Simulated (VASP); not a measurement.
# Re in VASP: single point with PBE

Aim: the single point of Re with PBE.

Everything below comes from runs of VASP 6.6.1. Logs are shortened: lines on timing, memory, paths and dates and some standing lists are left out, and cuts for length are marked.

### 1 The slab as given

The cell holds a slab with vacuum, 3 atoms: a = 2.760 Å, b = 2.760 Å, c = 20.457 Å, α = 90.00°, β = 90.00°, γ = 60.00°.

The cell was built by a generator and needn't be a form met in nature.

### 2 Single point, PBE

INCAR

```
ALGO = Normal
DIPOL = 0.5 0.5 0.498
EDIFF = 1E-6
ENCUT = 520
GGA = PE
IDIPOL = 3
ISIF = 2
ISMEAR = -1
LASPH = T
LCHARG = F
LDIPOL = T
LREAL = F
LWAVE = F
NBANDS = 18
NELM = 100
PREC = Accurate
SIGMA = 0.1
```

KPOINTS

```
k-points
0
Gamma
  13 13 1
```

POSCAR

```
Re
1.0
    2.7600000000      0.0000000000      0.0000000000
    1.3800000000      2.3902301144      0.0000000000
    0.0000000000      0.0000000000     20.4574000000
Re
3
Direct
    0.0000000000      0.0000000000      0.3910565370
    0.6666666667      0.6666666667      0.4977066206
    0.0000000000      0.0000000000      0.6043067300
```

Potentials or basis: VASP PAW PBE potentials, release 64 (Re).

Run with:

```sh
$ cat potpaw_PBE.64/Re/POTCAR > POTCAR
$ mpirun -np 1 vasp_std > vasp.out
```

OUTCAR:

```text
EDIFF = 1E-6
   ENCUT = 520
   GGA = PE
   ISIF = 2
   ISMEAR = -1
   LASPH = T
   LREAL = F
   NELM = 100
   PREC = Accurate

 ion  position               nearest neighbor table
   1  0.000  0.000  0.391-   2 2.70   2 2.70   2 2.70
   2  0.667  0.667  0.498-   3 2.70   3 2.70   3 2.70   1 2.70   1 2.70   1 2.70
   3  0.000  0.000  0.604-   2 2.70   2 2.70   2 2.70

  LATTYP: Found a hexagonal cell.
 ALAT       =     2.7600000000
 C/A-ratio  =     7.4121014494

  Lattice vectors:

 A1 = (  -1.3800000000,  -2.3902301144,   0.0000000000)
 A2 = (   2.7600000000,   0.0000000000,   0.0000000000)
 A3 = (   0.0000000000,   0.0000000000,  20.4574000000)

Analysis of symmetry for initial positions (statically):
=====================================================================
 Subroutine PRICEL returns:
 Original cell was already a primitive cell.

 Routine SETGRP: Setting up the symmetry group for a
 hexagonal supercell.

 Subroutine GETGRP returns: Found  6 space group operations
 (whereof  6 operations were pure point group operations)
 out of a pool of 24 trial point group operations.

The static configuration has the point symmetry C_3v.

Analysis of symmetry for dynamics (positions and initial velocities):
=====================================================================
 Subroutine PRICEL returns:
 Original cell was already a primitive cell.

 Routine SETGRP: Setting up the symmetry group for a
 hexagonal supercell.

 Subroutine GETGRP returns: Found  6 space group operations
 (whereof  6 operations were pure point group operations)
 out of a pool of 24 trial point group operations.

The dynamic configuration has the point symmetry C_3v.

 Subroutine INISYM returns: Found  6 space group operations
 (whereof  6 operations are pure point group operations),
 and found     1 'primitive' translations

----------------------------------------------------------------------------------------

                                     Primitive cell

  volume of cell :     134.9582

  direct lattice vectors                    reciprocal lattice vectors
     2.760000000  0.000000000  0.000000000     0.362318841 -0.209184880  0.000000000
     1.380000000  2.390230114  0.000000000     0.000000000  0.418369760  0.000000000
     0.000000000  0.000000000 20.457400000     0.000000000  0.000000000  0.048882067

  length of vectors
     2.760000000  2.760000000 20.457400000     0.418369760  0.418369760  0.048882067

  position of ions in fractional coordinates (direct lattice)
     0.000000000  0.000000000  0.391056537
     0.666666667  0.666666667  0.497706621
     0.000000000  0.000000000  0.604306730

  ion indices of the primitive-cell ions
   primitive index   ion index
                 1           1
                 2           2
                 3           3

----------------------------------------------------------------------------------------

 KPOINTS: k-points

Automatic generation of k-mesh.
 Grid dimensions read from file:
 generate k-points for:   13   13    1

 Generating k-lattice:

  Cartesian coordinates                     Fractional coordinates (reciprocal lattice)
     0.027870680 -0.016091145  0.000000000     0.076923077 -0.000000000  0.000000000
     0.000000000  0.032182289  0.000000000     0.000000000  0.076923077  0.000000000
     0.000000000  0.000000000  0.048882067     0.000000000  0.000000000  1.000000000

  Length of vectors
     0.032182289  0.032182289  0.048882067

  Shift w.r.t. Gamma in fractional coordinates (k-lattice)
     0.000000000  0.000000000  0.000000000

 Subroutine IBZKPT returns following result:
 ===========================================

 Found     21 irreducible k-points:

 Following reciprocal coordinates:
            Coordinates               Weight
  0.000000  0.000000  0.000000      1.000000
  0.076923  0.000000  0.000000      6.000000
  0.153846  0.000000  0.000000      6.000000
  0.230769 -0.000000  0.000000      6.000000
  0.307692  0.000000  0.000000      6.000000
  0.384615  0.000000  0.000000      6.000000
[... 13 lines left out ...]
 -0.384615  0.230769  0.000000      6.000000
 -0.384615  0.307692  0.000000      6.000000
   k-points           NKPTS =     21   k-points in BZ     NKDIM =     21   number of bands    NBANDS=     18
   number of dos      NEDOS =    301   number of ions     NIONS =      3
   total plane-waves  NPLWV =  92160
   dimension x,y,z NGX =    24 NGY =   24 NGZ =  160
   dimension x,y,z NGXF=    48 NGYF=   48 NGZF=  320
   ions per type =               3
   NGX,Y,Z   is equivalent  to a cutoff of  14.46, 14.46, 13.00 a.u.
   NGXF,Y,Z  is equivalent  to a cutoff of  28.91, 28.91, 26.00 a.u.
 SYSTEM =  unknown system
   PREC   = accura    normal or accurate (medium, high low for compatibility)
   ISTART =      0    job   : 0-new  1-cont  2-samecut
   ICHARG =      2    charge: 1-file 2-atom 10-const
   ISPIN  =      1    spin polarized calculation?
   LNONCOLLINEAR =      F non collinear calculations
   LSORBIT =      F    spin-orbit coupling
   LASPH  =      T    aspherical Exc in radial PAW
   ENCUT  =  520.0 eV  38.22 Ry    6.18 a.u.   5.13  5.13 38.04*2*pi/ulx,y,z
   NELM   =    100;   NELMIN=  2; NELMDL= -5     # of ELM steps
   EDIFF  = 0.1E-05   stopping-criterion for ELM
   LREAL  =      F    real-space projection
   EDIFFG = 0.1E-04   stopping-criterion for IOM
   NSW    =      0    number of steps for IOM
   IBRION =     -1    ionic relax: 0-MD 1-quasi-New 2-CG
   NFREE  =      0    steps in history (QN), initial steepest desc. (CG)
   ISIF   =      2    stress and relaxation
   ISYM   =      2    0-nonsym 1-usesym 2-fastsym
   POTIM  = 0.5000    time-step for ionic-motion
   TEBEG  =    0.0;   TEEND  =   0.0 temperature during run
   PSTRESS=    0.0 pullay stress
   NELECT =      21.0000    total number of electrons
   NUPDOWN=      -1.0000    fix difference up-down
   EMIN   =  10.00;   EMAX   =-10.00  energy-range for DOS
   EFERMI =   0.00;   METHOD = LEGACY
   ISMEAR =    -1;   SIGMA  =   0.10  broadening in eV -4-tet -1-fermi 0-gaus
   EFERMI_NEDOS =   21; number of points for ismear=-14 and -15
   IALGO  =     38    algorithm
   IMIX   =      4    mixing-type and parameters
     AMIX     =   0.40;   BMIX     =  1.00
     AMIX_MAG =   1.60;   BMIX_MAG =  1.00
  volume/ion in A,a.u.               =      44.99       303.58
  Fermi-wavevector in a.u.,A,eV,Ry     =   0.880538  1.663976 10.549243  0.775347
  Thomas-Fermi vector in A             =   2.000912
   LORBIT       =      0    0 simple, 1 ext, 2 COOP (PROOUT), +10 PAW based schemes
   GGA     = PE    functional components
   LHFCALC =     F    Hartree Fock is set to
   AEXX    =    0.0000 exact exchange contribution
   IVDW    =     0    specifies the selected vdW correction
   LEPSILON=     F    determine dielectric tensor
   LRPA    =     F    only Hartree local field effects (RPA)
 non-spin polarized calculation
  energy-cutoff  :      520.00
  volume of cell :      134.96
 maximum number of plane-waves:      3660
 NGX is ok and might be reduce to    24
   NGX = 11   NGY = 11   NGZ = 77

 dipolmoment           0.000000      0.000000      0.000020 electrons x Angstroem

 number of electron      20.9999999 magnetization

 dipolmoment           0.000000      0.000000     -0.000028 electrons x Angstroem

 Free energy of the ion-electron system (eV)
  ---------------------------------------------------
  ext. energy  EPLUGINS =         0.00000000
  ---------------------------------------------------
  free energy    TOTEN  =       -35.00032919 eV

  energy without entropy =      -34.89515456  energy(sigma->0) =      -34.94774187

 E-fermi :  -0.6749     XC(G=0):  -5.5152

 val. band max:       -0.6830945205   @ k =   0.4615   0.1538   0.0000
 cond. band min:      -0.6562706001   @ k =  -0.3846   0.2308   0.0000
 fundamental gap:      0.0268239204
 Fermi energy:        -0.6748843489

 k-point     1 :       0.0000    0.0000    0.0000
  band No.  band energies     occupation
      1      -9.9037      2.00000
      2      -7.9001      2.00000
      3      -7.3557      2.00000
      4      -2.8872      2.00000
      5      -2.5462      2.00000
      6      -2.5462      2.00000
[... 10 lines left out ...]
     17       1.6598      0.00000
     18       2.5035      0.00000

 k-point     2 :       0.0769    0.0000    0.0000
  band No.  band energies     occupation
      1      -9.6672      2.00000
      2      -7.6589      2.00000
      3      -7.1143      2.00000
      4      -3.0740      2.00000
      5      -2.8946      2.00000
      6      -2.5516      2.00000
[... 10 lines left out ...]
     17       1.7930      0.00000
     18       2.6025      0.00000

 k-point     3 :       0.1538    0.0000    0.0000
  band No.  band energies     occupation
      1      -9.0095      2.00000
      2      -7.0186      2.00000
      3      -6.4764      2.00000
      4      -3.5602      2.00000
      5      -3.4795      2.00000
      6      -2.9887      2.00000
[... 10 lines left out ...]
     17       2.1855      0.00000
     18       2.7106      0.00000

 k-point     4 :       0.2308   -0.0000    0.0000
  band No.  band energies     occupation
      1      -8.1105      2.00000
      2      -6.3356      2.00000
      3      -5.8413      2.00000
      4      -4.0843      2.00000
      5      -3.9995      2.00000
      6      -3.2475      2.00000
[... 312 lines left out ...]
      4      -4.2274      2.00000
      5      -4.1780      2.00000
      6      -3.6111      2.00000
[... 10 lines left out ...]
     17       6.0120      0.00000
     18       6.7322      0.00000

 k-point    20 :      -0.3846    0.2308    0.0000
  band No.  band energies     occupation
      1      -5.8600      2.00000
      2      -5.6063      2.00000
      3      -5.0374      2.00000
      4      -4.2212      2.00000
      5      -4.0850      2.00000
      6      -3.6835      2.00000
[... 10 lines left out ...]
     17       6.4969      0.00000
     18       7.0795      0.00000

 k-point    21 :      -0.3846    0.3077    0.0000
  band No.  band energies     occupation
      1      -5.6361      2.00000
      2      -5.2626      2.00000
      3      -4.6152      2.00000
      4      -4.5085      2.00000
      5      -4.2072      2.00000
      6      -3.0146      2.00000
[... 10 lines left out ...]
     17       6.7047      0.00000
     18       6.9437      0.00000

------------------------ aborting loop because EDIFF is reached ----------------------------------------

 vacuum level on the upper side and lower side of the slab       (xc-potential included)        -0.282        -0.287

  FORCE on cell =-STRESS in cart. coord.  units (eV):
  Direction    XX          YY          ZZ          XY          YZ          ZX
  --------------------------------------------------------------------------------------
  -------------------------------------------------------------------------------------
  Total       -3.1710182     -3.1710182     -0.2255829      0.0000000     -0.0000000      0.0000000
  in kB      -37.6452410    -37.6452410     -2.6780432      0.0000000     -0.0000000      0.0000000
  external PRESSURE =     -25.9895084 kB  Pullay stress =       0.0000000 kB

 VOLUME and BASIS-vectors are now :
 -----------------------------------------------------------------------------
  energy-cutoff  :      520.00
  volume of cell :      134.96
      direct lattice vectors                 reciprocal lattice vectors
     2.760000000  0.000000000  0.000000000     0.362318841 -0.209184880  0.000000000
     1.380000000  2.390230114  0.000000000     0.000000000  0.418369760  0.000000000
     0.000000000  0.000000000 20.457400000     0.000000000  0.000000000  0.048882067

 POSITION                                       TOTAL-FORCE (eV/Angst)
 -----------------------------------------------------------------------------------
      0.00000      0.00000      8.00000        -0.000000     -0.000000      0.046182
      2.76000      1.59349     10.18178         0.000000      0.000000     -0.006072
      0.00000      0.00000     12.36254        -0.000000     -0.000000     -0.040109
 -----------------------------------------------------------------------------------
    total drift:                                0.000000      0.000000      0.000202

  FREE ENERGIE OF THE ION-ELECTRON SYSTEM (eV)
  ---------------------------------------------------
  free  energy   TOTEN  =       -35.0003291926 eV

  energy  without entropy=      -34.8951545565  energy(sigma->0) =      -34.94774187

 vacuum level on the upper side and lower side of the slab         4.146         4.143
```

It took 1.7 min on 1 thread of Intel Xeon Platinum 8375C at 2.90GHz (Ice Lake), shared host; peak memory 0.26 GiB.

Results:

| Quantity | Value |
| --- | --- |
| Free energy | -35.0003 eV |
| Largest force | 0.046 eV/Å |
| Band gap on the k mesh | none (metal or under the smearing width) |

Forces on the atoms (eV/Å):
```
Re   0.000  0.000  0.046
Re   0.000  0.000 -0.006
Re   0.000  0.000 -0.040
```

Levels at points of the mesh, in eV from the Fermi level:
```csv
k point,band 9,band 10,band 11,band 12,band 13,band 14
"(0.00, 0.00, 0.00)",-1.54,-0.96,-0.96,-0.79,0.58,0.81
```

Spin-orbit coupling is left out, which matters for the levels of Re.
